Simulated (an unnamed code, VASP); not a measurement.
# Ge: VASP beside the unnamed code, part 2 of 2

Wanted: the spread between two codes on one cell, functional and k mesh. The cell is taken from a series of runs on this material, whose earlier steps may have relaxed, scaled, displaced or heated it; both programs get it as it stands.

VASP 6.6.1 and the unnamed code.

So far: The starting structure; VASP: zone-centre phonons, LDA.

**3. The unnamed code: zone-centre phonons, LDA**

Level of this step: the unnamed code beside VASP: Kohn-Sham DFT, plane waves, LDA (unnamed code).

The unnamed code runs on its PAW soft_1 files.

The same cell, functional (in two slightly different forms), mesh and smearing now go to the unnamed code, which takes its cutoff from its data sets.

Input file input.yaml:

```yaml
crystal:
  lattice:
    - [5.6221331145, 0.0, 0.0]
    - [0.0, 5.6221331145, 0.0]
    - [0.0, 0.0, 5.6221331145]
  atoms:
    - { symbol: Ge, position: [0.0, 0.0, 0.0] }
    - { symbol: Ge, position: [0.5, 0.5, 0.0] }
    - { symbol: Ge, position: [0.5, 0.0, 0.5] }
    - { symbol: Ge, position: [0.0, 0.5, 0.5] }
    - { symbol: Ge, position: [0.25, 0.25, 0.25] }
    - { symbol: Ge, position: [0.75, 0.75, 0.25] }
    - { symbol: Ge, position: [0.75, 0.25, 0.75] }
    - { symbol: Ge, position: [0.25, 0.75, 0.75] }
kpoints:
  mp_grid: { grid: [6, 6, 6] }
hamiltonian:
  xc: lda
  pseudopotentials: { kind: paw, paw: { folder: soft_1 }, xc_functional: pbe }
scf:
  occupations: { method: gaussian, width: 0.02 }
output:
  eigenvalues: true
phonons:
  method: dfpt
```

On the command line:

```
> dft run input.yaml --threads 8 --pin off --max-ram 16384MiB --backend cpu --events-out ev --progress --plain --runs-dir out
```

Numbers of over 12 decimals in the logs are rounded to 6 here.

What it wrote:

```text
zone centre: on kpoints.mp_grid the ground state, and the responses unless they are solved on pairs of k-points, stand on 40 of the mesh's 216 k-points, reduced under 8 symmetry operations, with k and −k counted as one. Each operation leaves every solved displacement unchanged or reverses it
Engine: dft, aarch64-unknown-linux-gnu
Pseudopotentials: kind: paw
Pseudopotential: Ge, paw, valence charge 14, recommended cutoff 420 eV (normal), soft_1/Ge.paw
Functional definition: SPW92
  exchange = slater_x
  correlation = pw_c
Crystal: 8 atoms, lattice volume = 177.707 Å³
Basis set: ecut = 420 eV, 3431 PW (Γ), exchange–correlation on 80×80×80 points (8 copies of the dense FFT grid, shifted against one another)
Bands: 68, of which v1, the nominal top of the filled ones, is band 56 counted from 1 (55 counted from 0)
Symmetry: 192 space group operations
k-points: 40 of 216 (irreducible under 8 space group operations, time reversal used)
Non-local potential: Ge, projectors of the file, l = 0: 2, l = 1: 2, l = 2: 3, l = 3: 1
PAW form: soft (Blöchl's): semilocal exchange-correlation on the pseudo side does not see the compensation charge
PAW frozen core: Ge, regenerated for the run's functional, and the local potential with it (the file was generated under x = pbe(κ = 0.804, μ = 0.219515), c = pbe(β = 0.066725))
PAW one-centre angular grid: Ge, 590 points (default); XC on 64 Gauss nodes
Initial density: superposition of atomic densities (chi_scale 0.1, normalization cell)
Initial wavefunctions: pseudopotential atomic-orbital guess
Functional: x = slater, c = lda
SCF iter   1: F=—  HF=-33726.366129 eV  |F-HF|=—  |Δ(HF+E_count)|=         —  Δρ=3.54e-2  dr2=2.04e0  ethr=3.10e-3  ⟨swp⟩=6.2  Hψ=9108  notcnv=0  defer=2
preconditioner: auto → Resta (q_TF=auto, 2.526 Å⁻¹)  ε∞=2.7  [insulator: Δε(μ)=0.249 eV  Ē_g=22.644 eV  σ=0.020 eV  W_gap=0.67  n_scr=56 (ndim 8)  ℏωp=29.5 eV  f_vac=0.000  D(μ)=0.71/eV (n_scr^D=0)  ε∞_Penn≈2.7]
SCF iter   2: F=—  HF=-33726.001528 eV  |F-HF|=—  |Δ(HF+E_count)|=   3.65e-1  Δρ=2.05e-2  dr2=7.15e-1  ethr=1.82e-3  ⟨swp⟩=2.0  Hψ=3382  notcnv=0  defer=245
SCF iter   3: F=—  HF=-33725.812281 eV  |F-HF|=—  |Δ(HF+E_count)|=   1.89e-1  Δρ=1.65e-3  dr2=3.38e-3  ethr=6.39e-4  ⟨swp⟩=2.4  Hψ=3406  notcnv=0  defer=247
SCF iter   4: F=—  HF=-33725.812761 eV  |F-HF|=—  |Δ(HF+E_count)|=   4.80e-4  Δρ=8.36e-4  dr2=9.90e-4  ethr=3.02e-6  ⟨swp⟩=2.0  Hψ=4502  notcnv=0  defer=247
SCF iter   5: F=—  HF=-33725.813023 eV  |F-HF|=—  |Δ(HF+E_count)|=   2.62e-4  Δρ=2.58e-4  dr2=7.72e-5  ethr=8.84e-7  ⟨swp⟩=2.0  Hψ=4890  notcnv=0  defer=247
SCF iter   6: F=—  HF=-33725.812972 eV  |F-HF|=—  |Δ(HF+E_count)|=   5.08e-5  Δρ=2.50e-5  dr2=8.31e-7  ethr=6.89e-8  ⟨swp⟩=2.0  Hψ=4680  notcnv=0  defer=247
SCF iter   7: F=—  HF=-33725.812977 eV  |F-HF|=—  |Δ(HF+E_count)|=   5.04e-6  Δρ=5.52e-6  dr2=2.96e-8  ethr=7.42e-10  ⟨swp⟩=2.0  Hψ=4911  notcnv=0  defer=247
SCF iter   8: F=—  HF=-33725.812977 eV  |F-HF|=—  |Δ(HF+E_count)|=   5.41e-8  Δρ=8.63e-7  dr2=7.30e-10  ethr=2.64e-11  ⟨swp⟩=2.1  Hψ=3168  notcnv=0  defer=247
SCF iter   9: F=-33725.812977 eV  HF=-33725.812977 eV  |F-HF|=2.18e-11  |Δ(HF+E_count)|=   1.43e-9  Δρ=7.63e-8  dr2=7.45e-12  ethr=1.00e-12  ⟨swp⟩=11.2  Hψ=15171  notcnv=0
SCF 1 converged in 9 iterations: F = -33725.812977 eV  dr2 = 7.45e-12
  greatest PAW one-centre occupation: 0.998 electrons in one spin orbital (limit 2), on the Ge atom at site 7 (counted from 0), in its partial waves of l = 2
DFPT response loops at Γ: preconditioner auto → Kerker (q_TF=auto, 2.526 Å⁻¹) (partly filled bands, converged f_vac=0.054); β = 1.00, the filter's whole step (`scf.mixing.beta` (0.50) is not read by the response loops under this deck's `scf.mixing.preconditioner`; to damp them name `kerker` or `kerker_dos`, under which they read `scf.mixing.beta`, and type it under 1.00, their step now; both keys bind the ground state too); Broyden in place of MSR1
SCF converged after 9 iterations
Free energy (F): -33725.812977 eV
Harris-Foulkes:  -33725.812977 eV  (|F-HF|=2.18e-11)
Internal energy: -33725.812820 eV  (E = F + TS)
E sigma→0 (E₀):  -33725.812899 eV
Entropy (-TS):   -0.000158 eV (-0.020 meV/atom)
Fermi energy:    8.488413 eV
--- Per-component energies (eV) ---
  E_band       = -1220.542209
  E_kinetic    = 748.604642
  E_local      = -17936.572116  (includes V_loc(G=0)·N_el)
  E_nonlocal   = 1768.414362
  E_hartree    = 8544.526546
  E_xc         = -572.755766
  E_vxc        = -526.887163  (∫ρ·V_xc dr)
  E_paw        = -15476.531285  (= ΣΔE_a)
  E_vpaw       = -2363.155145  (= ΣTr[D̂ρ^β])
  E_aug_tail   = 0.000122  (compensation charges beyond the density's cutoff)
  E_ewald      = -10816.765937
  E_core_change = 15.266612  (= ΣΔE_core)
  E_smearing   = -0.000158  (= −TS)
  E_closure    = -0.000000  (closes the sum)
  Σ components = -33725.812977   (vs F -33725.812977, Δ=0.00e0)
--- Band table (eV; the first three rows and the last of 40) ---
  k-point 0: bands = [... 52 lower, 5.3427, 8.4688, 8.4812, 8.4812, 8.4812, 9.1221, 9.1221, 9.1221, ... 8 higher]
  k-point 1: bands = [... 52 lower, 5.4632, 6.8547, 7.9989, 7.9989, 8.9349, 9.6072, 9.7113, 9.7113, ... 8 higher]
  k-point 2: bands = [... 52 lower, 5.8203, 5.8203, 7.1605, 7.1605, 9.0372, 9.9889, 10.3604, 11.1204, ... 8 higher]
  k-point 39: bands = [... 52 lower, 7.0489, 7.0489, 7.0489, 7.0489, 8.5871, 8.5871, 8.5871, 8.5871, ... 8 higher]
--- Phonons (Γ-DFPT): 1 representative perturbation + reference, on 40 of 216 k-points (Σ response iterations 3) ---
  k mesh reduced under 8 symmetry operations, with k and −k counted as one. Each operation leaves every solved displacement unchanged or reverses it
  ASR residual: 1.222e-5 → 0.000e0 eV/Å²; symmetrization residual: 1.592e-12 eV/Å²
  ASR residual per site (eV/Å²): 1.22e-5 1.22e-5 1.22e-5 1.22e-5 1.22e-5 1.22e-5 1.22e-5 1.22e-5
  Γ frequencies (cm⁻¹): 0.00 0.00 0.00 73.64 73.64 73.64 73.64 73.64 73.64 234.78 234.78 234.78 234.78 234.78 234.78 261.02 261.02 261.02 266.48 266.48 266.48 266.48 266.48 266.48
  non-analytic LO–TO correction: not included (Born effective charges unavailable; polar crystals: no LO–TO splitting at Γ)
```

It took 32 s on 8 threads of Arm Neoverse N1, shared host; peak memory 2.1 GiB.

**4. Side by side**

Known differences besides the potentials themselves: the two LDA forms differ slightly; the cutoff is 420 eV in the unnamed code and 500 eV in VASP; VASP's log shows a relativistic correction to its local exchange, the unnamed code's none. Total energies have different zeros and are not compared.

Zone-centre modes by rising frequency (cm⁻¹; imaginary ones negative):

```
program                                                                                                                                                       modes
 unnamed  0.0, 0.0, 0.0, 73.6, 73.6, 73.6, 73.6, 73.6, 73.6, 234.8, 234.8, 234.8, 234.8, 234.8, 234.8, 261.0, 261.0, 261.0, 266.5, 266.5, 266.5, 266.5, 266.5, 266.5
   VASP  0.0, 0.0, 0.0, 69.0, 69.0, 69.0, 69.0, 69.0, 69.0, 235.4, 235.4, 235.4, 235.4, 235.4, 235.4, 267.8, 267.8, 267.8, 267.8, 267.8, 267.8, 283.0, 283.0, 283.0
```

Our record labels this cell a metal in the unnamed code alone; each run is judged by its own test, so with a small gap or wide smearing the label says little about the levels. The two lists differ in the order or number of single and degenerate modes, so they aren't paired one by one; the r.m.s. figure in the results sets the two lists side by side in order.

**5. Summary of results**

- r.m.s. difference of the optical zone-centre modes, each program's sorted by frequency (zone-centre phonons, LDA): 7.2 cm⁻¹

The r.m.s. difference of the optical zone-centre modes, each program's sorted by frequency is 7.2 cm⁻¹ (zone-centre phonons, LDA). What causes the difference of the zone-centre phonons, LDA pair stays open here. Such differences can come from data sets, numerical settings and the points named under the comparisons, not from the functional's error against experiment.

[Lines on the potential files, build, host, timing and source positions are cut from VASP's logs without a mark.]

[Logs are printed without paths, hosts, clocks, repeated set-up lines and the standing remarks that a program may print on its own settings, such as how far it seeks lower states.]

[Hosts, paths, dates, database ids (printed as entryN), source tags and the programs' standing remarks are cut or masked in the printed files.]

[VASP runs that did not converge can be left out without a line of their own.]
